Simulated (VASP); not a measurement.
Computed with LDA (Ceperley-Alder, Perdew-Zunger), VASP's LDA PAW potentials (set 64) (plane waves; VASP).

A VASP calculation is set up with these files.

INCAR:
```
ENCUT=400
LREAL=.False.   ! projection in real space or not
LCHARG=.False.
EDIFFG=-0.001   ! ionic stop
LASPH=.True.
ALGO=Normal   ! blocked Davidson
LWAVE=.False.
SYSTEM=HgS
ISIF=2   ! forces and stress, cell fixed
EDIFF=1E-8   ! SCF stop (eV)
IBRION=1   ! quasi-Newton
PREC=Accurate
SIGMA=0.05   ! width (eV)
NELM=100
NSW=30
LMAXMIX=6
ISMEAR=0
```

### KPOINTS
```
Regular mesh
0
gamma
  6 6 3
```

File POSCAR:
```
HgS
1
    2.0156145036    -3.4911464550     0.0000000000
    2.0156145036     3.4911464550     0.0000000000
    0.0000000000     0.0000000000     9.3144798753
Hg S
3 3
Direct
  0.6832157597   0.0000000000   0.6666670000
  0.0000000000   0.6832157597   0.3333330000
  0.3167842403   0.3167842403   0.0000000000
  0.5222819278   0.0000000000   0.1666670000
  0.0000000000   0.5222819278   0.8333330000
  0.4777180722   0.4777180722   0.5000000000
```

POTCAR, in this order: Hg S (LDA.64 set). Program: vasp_std.

Q: Estimate the energy per atom (σ→0).

A: 
```yaml
energy per atom (σ→0): -2.977 eV/atom
```

OSZICAR:
```
...
       N       E                     dE             d eps       ncg     rms          rms(c)
DAV:   1    -0.178646477465E+02    0.21322E-04   -0.57437E-02  1088   0.120E+00    0.362E-02
DAV:   2    -0.178646723183E+02   -0.24572E-04   -0.26938E-04  1304   0.967E-02    0.118E-02
DAV:   3    -0.178646712581E+02    0.10603E-05   -0.39084E-06  1248   0.118E-02    0.769E-03
DAV:   4    -0.178646708188E+02    0.43924E-06   -0.15382E-06  1304   0.558E-03    0.249E-03
DAV:   5    -0.178646708243E+02   -0.54415E-08   -0.15896E-07  1264   0.185E-03    0.118E-03
DAV:   6    -0.178646708228E+02    0.14616E-08   -0.26387E-09   792   0.294E-04
   5 F= -.17864671E+02 E0= -.17864671E+02  d E =-.175575E-05
```

The compound is HgS in the cinnabar structure. This run relaxes the ions in a fixed cell. Symmetry was kept, so distortions that lower it aren't found. The start is the result of an earlier pass.
